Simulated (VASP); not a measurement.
# A VASP study of InSe (SCAN): structure first, properties next, part 5 of 6

How well does SCAN reproduce what experiment finds for InSe? The cell is relaxed first, and properties follow on it. Left out of this account: 1 further run (bands with SCAN: it shows nothing beyond the runs told). The start is a computed cell from the Materials Project.

VASP 6.6.1, plane waves and PAW; the level of theory is named at each step.

So far, gap on the k-mesh (eV): step 2 (full relaxation (SCAN)) 0.829; step 3 (second relaxation) 0.827; step 4 (single point with fields (SCAN)) 0.827; step 6 (density of states (SCAN)) 0.827. The relaxed cell has a = 4.027, c = 17.197 Å (conventional setting).

### 7. Vibrations at Γ (SCAN)

Level of this step: SCAN; plane waves and PAW (In_d, Se) (VASP).

Zone-centre modes test whether the atoms sit at a minimum within this cell. IBRION = 6 takes the force constants from differences of forces between displaced cells, so the forces must be tight.

Contents of INCAR:

```
SYSTEM = InSe
PREC = Accurate
ENCUT = 400
EDIFF = 1E-08
NELM = 100
ISMEAR = 0
SIGMA = 0.05
LREAL = .FALSE.
ALGO = Normal
METAGGA = SCAN
LASPH = .TRUE.
NBANDS = 47
LORBIT = 11
LWAVE = .FALSE.
LCHARG = .FALSE.
KPAR = 4
IBRION = 6
NFREE = 2
POTIM = 0.015
ISIF = 2
NSW = 1
```

Contents of POSCAR:

```
InSe
1.0
    4.0266429097      0.0000000000      0.0000000000
   -2.0133214548      3.4871750518      0.0000000000
    0.0000000000      0.0000000000     17.1970765823
In Se
4 4
Direct
    0.3333333300      0.6666666700      0.3303722046
    0.6666666700      0.3333333300      0.8303722046
    0.6666666700      0.3333333300      0.6696277954
    0.3333333300      0.6666666700      0.1696277954
    0.3333333300      0.6666666700      0.5960840305
    0.6666666700      0.3333333300      0.0960840305
    0.6666666700      0.3333333300      0.4039159695
    0.3333333300      0.6666666700      0.9039159695
```

Contents of KPOINTS:

```
Automatic mesh
0
Gamma
8 8 2
0 0 0
```

Potentials, in the order of the species: In_d and Se (PBE family, release 64).

The run is started by

```console
$ mpirun -np 4 vasp_std
```

The log of the run:

```text
[... set-up lines as in an earlier step ...]
 entering main loop
       N       E                     dE             d eps       ncg     rms          rms(c)
DAV:   1     0.531365465899E+03    0.53137E+03   -0.30252E+04  1880   0.153E+03
DAV:   2    -0.126226082666E+03   -0.65759E+03   -0.63759E+03  1925   0.421E+02
DAV:   3    -0.226479515373E+03   -0.10025E+03   -0.97124E+02  2287   0.187E+02
DAV:   4    -0.232481426552E+03   -0.60019E+01   -0.59610E+01  2232   0.466E+01
DAV:   5    -0.232732024858E+03   -0.25060E+00   -0.25052E+00  2552   0.889E+00    0.897E+00
DAV:   6    -0.218557430668E+03    0.14175E+02   -0.60417E+00  2493   0.395E+01    0.560E+00
DAV:   7    -0.218595693953E+03   -0.38263E-01   -0.18506E+00  2213   0.643E+00    0.378E+00
DAV:   8    -0.218622949590E+03   -0.27256E-01   -0.16570E-01  3115   0.276E+00    0.353E+00
DAV:   9    -0.218621320828E+03    0.16288E-02   -0.12419E-02  2498   0.799E-01    0.278E+00
DAV:  10    -0.218610541844E+03    0.10779E-01   -0.18769E-02  2245   0.105E+00    0.393E-01
DAV:  11    -0.218609634085E+03    0.90776E-03   -0.24760E-03  2564   0.279E-01    0.253E-01
DAV:  12    -0.218609604549E+03    0.29537E-04   -0.20260E-04  2554   0.117E-01    0.332E-01
DAV:  13    -0.218610068410E+03   -0.46386E-03   -0.11120E-03  2723   0.309E-01    0.626E-02
DAV:  14    -0.218609996880E+03    0.71529E-04   -0.88470E-05  2162   0.581E-02    0.546E-02
DAV:  15    -0.218610103499E+03   -0.10662E-03   -0.24426E-05  3013   0.346E-02    0.547E-02
DAV:  16    -0.218609955522E+03    0.14798E-03   -0.24614E-05  2476   0.450E-02    0.220E-02
DAV:  17    -0.218609980752E+03   -0.25231E-04   -0.33451E-06  2410   0.190E-02    0.155E-02
DAV:  18    -0.218609976667E+03    0.40853E-05   -0.61936E-07  2740   0.626E-03    0.104E-02
DAV:  19    -0.218609974427E+03    0.22397E-05   -0.12699E-07  2659   0.228E-03    0.726E-03
DAV:  20    -0.218609964293E+03    0.10135E-04   -0.44770E-08  1821   0.134E-03    0.924E-04
DAV:  21    -0.218609962805E+03    0.14876E-05   -0.62239E-09  1325   0.718E-04    0.426E-04
DAV:  22    -0.218609961426E+03    0.13791E-05   -0.38247E-09  1297   0.526E-04    0.142E-04
DAV:  23    -0.218609961152E+03    0.27425E-06   -0.16689E-09  1276   0.381E-04    0.122E-04
DAV:  24    -0.218609961103E+03    0.48885E-07   -0.80653E-10  1276   0.267E-04    0.764E-05
DAV:  25    -0.218609961136E+03   -0.33609E-07   -0.40029E-10  1248   0.138E-04    0.154E-04
DAV:  26    -0.218609961259E+03   -0.12294E-06   -0.23744E-10  1227   0.122E-04    0.204E-04
DAV:  27    -0.218609961258E+03    0.17253E-08   -0.14232E-10  1213   0.957E-05
   1 F= -.21860996E+03 E0= -.21860996E+03  d E =-.278735E-16
 Found     4 degrees of freedom:
 Finite differences POTIM= 0.01500 DOF=   4
 bond charge predicted
       N       E                     dE             d eps       ncg     rms          rms(c)
DAV:   1    -0.218602721160E+03    0.72401E-02   -0.12349E+00  7331   0.391E+00    0.357E-01
DAV:   2    -0.218609084667E+03   -0.63635E-02   -0.40889E-02  8243   0.128E+00    0.108E-01
DAV:   3    -0.218609155060E+03   -0.70393E-04   -0.13355E-03  9100   0.352E-01    0.971E-02
DAV:   4    -0.218609176507E+03   -0.21447E-04   -0.92430E-05  7622   0.581E-02    0.861E-02
DAV:   5    -0.218609223840E+03   -0.47334E-04   -0.25914E-05  9042   0.425E-02    0.316E-02
DAV:   6    -0.218609250506E+03   -0.26666E-04   -0.13455E-05  9361   0.432E-02    0.173E-02
DAV:   7    -0.218609251170E+03   -0.66403E-06   -0.35317E-06  8286   0.131E-02    0.199E-02
DAV:   8    -0.218609257397E+03   -0.62268E-05   -0.34158E-07  9316   0.941E-03    0.216E-02
DAV:   9    -0.218609278222E+03   -0.20825E-04   -0.14071E-06  8416   0.199E-02    0.265E-02
DAV:  10    -0.218609279223E+03   -0.10015E-05   -0.34586E-07  7412   0.407E-03    0.275E-02
DAV:  11    -0.218609278971E+03    0.25213E-06   -0.65348E-09  4603   0.974E-04    0.276E-02
DAV:  12    -0.218609283167E+03   -0.41963E-05   -0.16673E-07  9528   0.866E-03    0.254E-02
DAV:  13    -0.218609339457E+03   -0.56290E-04   -0.65795E-06  7857   0.288E-02    0.857E-02
DAV:  14    -0.218609366550E+03   -0.27093E-04   -0.24552E-06  8636   0.179E-02    0.880E-02
DAV:  15    -0.218609369455E+03   -0.29052E-05   -0.60589E-07  8137   0.477E-03    0.900E-02
DAV:  16    -0.218609358226E+03    0.11229E-04   -0.15436E-07  8088   0.489E-03    0.815E-02
DAV:  17    -0.218609309013E+03    0.49214E-04   -0.33678E-06  8383   0.235E-02    0.486E-02
DAV:  18    -0.218609278683E+03    0.30330E-04   -0.18113E-06  9108   0.148E-02    0.288E-02
DAV:  19    -0.218609249524E+03    0.29159E-04   -0.14130E-06  8375   0.145E-02    0.902E-03
DAV:  20    -0.218609232678E+03    0.16846E-04   -0.71109E-07  9590   0.927E-03    0.457E-03
DAV:  21    -0.218609226994E+03    0.56836E-05   -0.10225E-07  9625   0.356E-03    0.785E-03
DAV:  22    -0.218609227626E+03   -0.63234E-06   -0.10923E-08  5010   0.957E-04    0.751E-03
DAV:  23    -0.218609233675E+03   -0.60484E-05   -0.46494E-08  7768   0.348E-03    0.392E-03
DAV:  24    -0.218609239378E+03   -0.57033E-05   -0.82839E-08  8768   0.424E-03    0.222E-03
DAV:  25    -0.218609239073E+03    0.30486E-06   -0.18048E-08  5264   0.956E-04    0.226E-03
DAV:  26    -0.218609237522E+03    0.15508E-05   -0.31197E-09  4197   0.798E-04    0.270E-03
DAV:  27    -0.218609236280E+03    0.12424E-05   -0.29615E-09  4169   0.607E-04    0.319E-03
DAV:  28    -0.218609237197E+03   -0.91665E-06   -0.25843E-09  4148   0.101E-03    0.243E-03
DAV:  29    -0.218609236550E+03    0.64683E-06   -0.11970E-09  4148   0.363E-04    0.249E-03
DAV:  30    -0.218609235952E+03    0.59762E-06   -0.14225E-09  4148   0.277E-04    0.253E-03
DAV:  31    -0.218609235994E+03   -0.41951E-07   -0.49796E-10  3994   0.199E-04    0.252E-03
DAV:  32    -0.218609235774E+03    0.22055E-06   -0.41443E-10  4162   0.229E-04    0.238E-03
DAV:  33    -0.218609235421E+03    0.35285E-06   -0.43588E-10  4127   0.221E-04    0.240E-03
DAV:  34    -0.218609234982E+03    0.43838E-06   -0.62660E-10  4232   0.290E-04    0.241E-03
DAV:  35    -0.218609234828E+03    0.15417E-06   -0.63987E-10  4162   0.149E-04    0.235E-03
DAV:  36    -0.218609235206E+03   -0.37747E-06   -0.41805E-10  4078   0.290E-04    0.204E-03
DAV:  37    -0.218609237089E+03   -0.18830E-05   -0.49792E-09  4274   0.111E-03    0.885E-04
DAV:  38    -0.218609237503E+03   -0.41413E-06   -0.23817E-09  4029   0.450E-04    0.635E-04
DAV:  39    -0.218609237715E+03   -0.21221E-06   -0.91876E-10  4078   0.291E-04    0.484E-04
DAV:  40    -0.218609238068E+03   -0.35275E-06   -0.78622E-10  4036   0.224E-04    0.297E-04
DAV:  41    -0.218609238166E+03   -0.98134E-07   -0.39328E-10  4050   0.149E-04    0.227E-04
DAV:  42    -0.218609238156E+03    0.95888E-08   -0.18283E-10  3938   0.106E-04
   2 F= -.21860924E+03 E0= -.21860924E+03  d E =-.343424E-15
[...]
3 F= -.21860924E+03 E0= -.21860924E+03  d E =-.345028E-15
[...]
4 F= -.21860826E+03 E0= -.21860826E+03  d E =-.236435E-14
[...]
5 F= -.21860841E+03 E0= -.21860841E+03  d E =-.132821E-10
[...]
6 F= -.21860938E+03 E0= -.21860938E+03  d E =-.266453E-16
[...]
7 F= -.21860938E+03 E0= -.21860938E+03  d E =-.142289E-15
[...]
8 F= -.21860904E+03 E0= -.21860904E+03  d E =-.485055E-15
 Finite differences progress:
  Degree of freedom:   4/  4
  Displacement:        1/  2
  Total:               7/  8
 bond charge predicted
       N       E                     dE             d eps       ncg     rms          rms(c)
DAV:   1    -0.218601585983E+03    0.74511E-02   -0.86495E-01  2048   0.249E+00    0.368E-01
DAV:   2    -0.218609155623E+03   -0.75696E-02   -0.36529E-02  2267   0.104E+00    0.111E-01
DAV:   3    -0.218609368718E+03   -0.21310E-03   -0.11095E-03  2840   0.271E-01    0.552E-02
DAV:   4    -0.218609423039E+03   -0.54321E-04   -0.27700E-04  2315   0.114E-01    0.280E-02
DAV:   5    -0.218609428284E+03   -0.52456E-05   -0.28357E-05  2856   0.556E-02    0.192E-02
DAV:   6    -0.218609433248E+03   -0.49635E-05   -0.83518E-06  2570   0.276E-02    0.108E-02
DAV:   7    -0.218609437165E+03   -0.39174E-05   -0.63320E-06  2586   0.280E-02    0.407E-03
DAV:   8    -0.218609437899E+03   -0.73407E-06   -0.46928E-06  2445   0.165E-02    0.115E-02
DAV:   9    -0.218609440075E+03   -0.21755E-05   -0.38626E-07  2427   0.449E-03    0.135E-02
DAV:  10    -0.218609438384E+03    0.16906E-05   -0.35621E-08  1896   0.250E-03    0.113E-02
DAV:  11    -0.218609434351E+03    0.40330E-05   -0.17038E-07  2808   0.273E-03    0.611E-03
DAV:  12    -0.218609433963E+03    0.38856E-06   -0.32386E-08  1867   0.104E-03    0.523E-03
DAV:  13    -0.218609433315E+03    0.64778E-06   -0.87673E-09  1394   0.870E-04    0.376E-03
DAV:  14    -0.218609433164E+03    0.15099E-06   -0.20964E-08  1592   0.123E-03    0.209E-03
DAV:  15    -0.218609433198E+03   -0.34213E-07   -0.52608E-09  1283   0.609E-04    0.194E-03
DAV:  16    -0.218609433205E+03   -0.68339E-08   -0.15916E-09  1276   0.337E-04
   9 F= -.21860943E+03 E0= -.21860943E+03  d E =-.772760E-11
 Finite differences progress:
  Degree of freedom:   4/  4
  Displacement:        2/  2
  Total:               8/  8
```

Wall time 46 min (4 MPI ranks of Intel Xeon 6975P-C (Granite Rapids), shared host); peak memory 3.3 GiB.

Parts of OUTCAR (step 7):

```text
   NELECT =      76.0000    total number of electrons

 E-fermi :   3.6540

 k-point     1 :       0.0000    0.0000    0.0000
  band No.  band energies     occupation
    ...
     34       2.2222      2.00000
     35       2.2222      2.00000
     36       2.3118      2.00000
     37       2.3118      2.00000
     38       3.4468      2.00000
     39       4.2775      0.00000
     40       5.3458      0.00000
     41       6.0180      0.00000
     42       6.0383      0.00000
     43       7.9903      0.00000
    ...

  Total       -0.0828472     -0.0828472     -0.1324858     -0.0000000     -0.0000000     -0.0000000
  in kB       -0.5496888     -0.5496888     -0.8790397     -0.0000000     -0.0000000     -0.0000000
  external PRESSURE =      -0.6594724 kB  Pullay stress =       0.0000000 kB

 POSITION                                       TOTAL-FORCE (eV/Angst)
 -----------------------------------------------------------------------------------
     -0.00000      2.32478      5.68144         0.000000     -0.000000      0.005635
      2.01332      1.16239     14.27997        -0.000000     -0.000000      0.004107
      2.01332      1.16239     11.51564        -0.000000      0.000000     -0.099554
     -0.00000      2.32478      2.91710         0.000000     -0.000000     -0.000791
     -0.00000      2.32478     10.23590         0.000000      0.000000      0.100262
      2.01332      1.16239      1.65236         0.000000      0.000000      0.002525
      2.01332      1.16239      6.94617         0.000000      0.000000     -0.007259
     -0.00000      2.32478     15.54471        -0.000000      0.000000     -0.004925
 -----------------------------------------------------------------------------------
    total drift:                               -0.000000      0.000000     -0.007313

  FREE ENERGIE OF THE ION-ELECTRON SYSTEM (eV)
  ---------------------------------------------------
  free  energy   TOTEN  =      -218.6094332051 eV

  energy  without entropy=     -218.6094332051  energy(sigma->0) =     -218.60943321

 Eigenvectors and eigenvalues of the dynamical matrix
 ----------------------------------------------------

   1 f  =    7.105432 THz    44.644746 2PiTHz  237.011700 cm-1    29.385692 meV
             X         Y         Z           dx          dy          dz
     -0.000000  2.324783  5.681436    -0.000000    0.000000    0.438980
      2.013321  1.162392 14.279974    -0.000000   -0.000000   -0.438980
      2.013321  1.162392 11.515640    -0.000000   -0.000000    0.438980
     -0.000000  2.324783  2.917102    -0.000000    0.000000   -0.438980
     -0.000000  2.324783 10.250903     0.000000    0.000000   -0.239367
      2.013321  1.162392  1.652364     0.000000   -0.000000    0.239367
      2.013321  1.162392  6.946174     0.000000   -0.000000   -0.239367
     -0.000000  2.324783 15.544712     0.000000    0.000000    0.239367

   2 f  =    7.099758 THz    44.609098 2PiTHz  236.822448 cm-1    29.362228 meV
             X         Y         Z           dx          dy          dz
     -0.000000  2.324783  5.681436    -0.000000    0.000000    0.437224
      2.013321  1.162392 14.279974     0.000000    0.000000    0.437224
      2.013321  1.162392 11.515640     0.000000    0.000000   -0.437224
     -0.000000  2.324783  2.917102    -0.000000    0.000000   -0.437224
     -0.000000  2.324783 10.250903    -0.000000   -0.000000    0.242560
      2.013321  1.162392  1.652364     0.000000   -0.000000    0.242560
      2.013321  1.162392  6.946174     0.000000   -0.000000   -0.242560
     -0.000000  2.324783 15.544712    -0.000000   -0.000000   -0.242560

   3 f  =    6.136355 THz    38.555855 2PiTHz  204.686767 cm-1    25.377913 meV
             X         Y         Z           dx          dy          dz
     -0.000000  2.324783  5.681436     0.000000   -0.000000    0.347942
      2.013321  1.162392 14.279974     0.000000   -0.000000   -0.347942
      2.013321  1.162392 11.515640     0.000000   -0.000000   -0.347942
[...]
2.013321  1.162392 11.515640     0.291784   -0.161553    0.000000
     -0.000000  2.324783  2.917102     0.291784   -0.161553   -0.000000
     -0.000000  2.324783 10.250903    -0.325892    0.180437   -0.000000
      2.013321  1.162392  1.652364    -0.325892    0.180437    0.000000
      2.013321  1.162392  6.946174    -0.325892    0.180437   -0.000000
     -0.000000  2.324783 15.544712    -0.325892    0.180437   -0.000000

   7 f  =    5.347692 THz    33.600542 2PiTHz  178.379815 cm-1    22.116268 meV
             X         Y         Z           dx          dy          dz
     -0.000000  2.324783  5.681436    -0.165475   -0.298867   -0.000000
      2.013321  1.162392 14.279974     0.165475    0.298867    0.000000
      2.013321  1.162392 11.515640     0.165475    0.298867    0.000000
     -0.000000  2.324783  2.917102    -0.165475   -0.298867   -0.000000
     -0.000000  2.324783 10.250903    -0.176848   -0.319408   -0.000000
      2.013321  1.162392  1.652364     0.176848    0.319408   -0.000000
      2.013321  1.162392  6.946174     0.176848    0.319408   -0.000000
     -0.000000  2.324783 15.544712    -0.176848   -0.319408    0.000000

   8 f  =    5.347692 THz    33.600542 2PiTHz  178.379815 cm-1    22.116268 meV
             X         Y         Z           dx          dy          dz
     -0.000000  2.324783  5.681436    -0.298867    0.165475    0.000000
      2.013321  1.162392 14.279974     0.298867   -0.165475    0.000000
      2.013321  1.162392 11.515640     0.298867   -0.165475    0.000000
     -0.000000  2.324783  2.917102    -0.298867    0.165475    0.000000
     -0.000000  2.324783 10.250903    -0.319408    0.176848   -0.000000
      2.013321  1.162392  1.652364     0.319408   -0.176848   -0.000000
      2.013321  1.162392  6.946174     0.319408   -0.176848   -0.000000
     -0.000000  2.324783 15.544712    -0.319408    0.176848   -0.000000

   9 f  =    5.221325 THz    32.806555 2PiTHz  174.164669 cm-1    21.593657 meV
             X         Y         Z           dx          dy          dz
     -0.000000  2.324783  5.681436    -0.162192   -0.292935   -0.000000
      2.013321  1.162392 14.279974    -0.162192   -0.292935    0.000000
      2.013321  1.162392 11.515640     0.162192    0.292935   -0.000000
     -0.000000  2.324783  2.917102     0.162192    0.292935   -0.000000
     -0.000000  2.324783 10.250903    -0.179866   -0.324856    0.000000
      2.013321  1.162392  1.652364    -0.179866   -0.324856   -0.000000
      2.013321  1.162392  6.946174     0.179866    0.324856    0.000000
     -0.000000  2.324783 15.544712     0.179866    0.324856   -0.000000

  10 f  =    5.221325 THz    32.806555 2PiTHz  174.164669 cm-1    21.593657 meV
             X         Y         Z           dx          dy          dz
     -0.000000  2.324783  5.681436    -0.292935    0.162192    0.000000
      2.013321  1.162392 14.279974    -0.292935    0.162192   -0.000000
      2.013321  1.162392 11.515640     0.292935   -0.162192   -0.000000
     -0.000000  2.324783  2.917102     0.292935   -0.162192    0.000000
     -0.000000  2.324783 10.250903    -0.324856    0.179866    0.000000
      2.013321  1.162392  1.652364    -0.324856    0.179866   -0.000000
      2.013321  1.162392  6.946174     0.324856   -0.179866    0.000000
     -0.000000  2.324783 15.544712     0.324856   -0.179866    0.000000

  11 f  =    5.217190 THz    32.780573 2PiTHz  174.026732 cm-1    21.576555 meV
             X         Y         Z           dx          dy          dz
     -0.000000  2.324783  5.681436    -0.163371   -0.295066   -0.000000
      2.013321  1.162392 14.279974     0.163371    0.295066    0.000000
      2.013321  1.162392 11.515640    -0.163371   -0.295066    0.000000
     -0.000000  2.324783  2.917102     0.163371    0.295066   -0.000000
    [... 144 further lines ...]
      2.013321  1.162392  1.652364    -0.000000    0.000000    0.339080
      2.013321  1.162392  6.946174    -0.000000    0.000000    0.339080
     -0.000000  2.324783 15.544712    -0.000000    0.000000    0.339080

 ELASTIC MODULI CONTR FROM IONIC RELAXATION (kBar)
 Direction    XX          YY          ZZ          XY          YZ          ZX
 --------------------------------------------------------------------------------
 XX        -327.0999    -88.4011   -194.8639     -0.0000      0.0000     -0.0000
 YY         -88.4011   -327.0999   -194.8639     -0.0000     -0.0000      0.0000
 ZZ        -194.8639   -194.8639   -537.8893     -0.0000     -0.0000     -0.0000
 XY          -0.0000     -0.0000     -0.0000   -119.3494     -0.0000      0.0000
 YZ           0.0000     -0.0000     -0.0000     -0.0000   -265.9232     -0.0000
 ZX          -0.0000      0.0000     -0.0000      0.0000     -0.0000   -266.4743
 --------------------------------------------------------------------------------

[... 9 parts as in an earlier step ...]

[... 8 further parts left out ...]
```

CONTCAR:

```
InSe
   1.00000000000000
     4.0266429096999996    0.0000000000000000    0.0000000000000000
    -2.0133214547999998    3.4871750518000000    0.0000000000000000
     0.0000000000000000    0.0000000000000000   17.1970765822999994
  In              Se
     4     4
Direct
     0.3333333300000021    0.6666666699999979    0.3303722046000033
     0.6666666699999979    0.3333333300000021    0.8303722046000033
     0.6666666699999979    0.3333333300000021    0.6696277953999967
     0.3333333300000021    0.6666666699999979    0.1696277953999967
     0.3333333300000020    0.6666666699999979    0.5952117892252587
     0.6666666699999979    0.3333333300000021    0.0960840305000019
     0.6666666699999979    0.3333333300000021    0.4039159694999981
     0.3333333300000021    0.6666666699999979    0.9039159694999981
```

The last energy, forces, stress and levels in OUTCAR belong to the last displaced cell, not to the cell of POSCAR.

This step gave:

| Property | Result |
| --- | --- |
| bands | 47 |
| irreducible k-points | 20 |
| pressure of the cell | 0.008082 GPa |
| largest force of the cell | 0.003743 eV/Å |

(Continued in part 6 of 6.)

[Lines on the potential files, build, host, timing and source positions are cut from VASP's logs without a mark.]

[Logs are printed without paths, hosts, clocks, repeated set-up lines and the standing remarks that a program may print on its own settings, such as how far it seeks lower states.]

[Hosts, paths, dates, database ids (printed as entryN), source tags and the programs' standing remarks are cut or masked in the printed files.]

[A measured line is paired with the nearest computed mode of its activity, which favours agreement.]

[In band tables of VASP the shares of atoms and orbitals are scaled to a sum of 1 inside the atoms' spheres.]
